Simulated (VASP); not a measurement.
Level of theory: PBEsol GGA, VASP's PBE PAW potentials (set 64) (plane waves; VASP).

Input for VASP

**POSCAR**
```
Mg2Ge
1
    0.0000000000     3.1723544370     3.1723544370
    3.1723544370     0.0000000000     3.1723544370
    3.1723544370     3.1723544370    -0.0000000000
Mg Ge
2 1
Direct
  0.2500000000   0.2500000000   0.2500000000
  0.7500000000   0.7500000000   0.7500000000
  1.0000000000   1.0000000000   1.0000000000
```

**INCAR**
```
SYSTEM=Mg2Ge
PREC=Accurate; ENCUT=400; LREAL=F
LASPH=T
EDIFF=1E-6; NELM=100; ALGO=Normal
LMAXMIX=4
ISMEAR=1; SIGMA=0.1
GGA=PS
IBRION=2; NSW=60; ISIF=3
EDIFFG=-0.02
LWAVE=F; LCHARG=F
```

KPOINTS:
```
Automatic mesh
0
Gamma
8 8 8
0 0 0
```

POTCAR, in this order: Mg Ge_d (PBE.64 set). Program: vasp_std.

Problem. What will the output report for the number of irreducible k-points (NKPTS), number of bands (NBANDS), largest plane-wave count, number of space-group operations, FFT grid (NGX, NGY, NGZ)?

Solution. 
```
Quantity                                       Value
--------------------------------------  ------------
number of irreducible k-points (NKPTS)            29
number of bands (NBANDS)                          13
largest plane-wave count                        1211
number of space-group operations                  48
FFT grid (NGX, NGY, NGZ)                30 × 30 × 30
```

The compound is Mg2Ge in the antifluorite structure. This run relaxes it. Symmetry was kept, so distortions that lower it aren't found. The start is the result of an earlier pass.
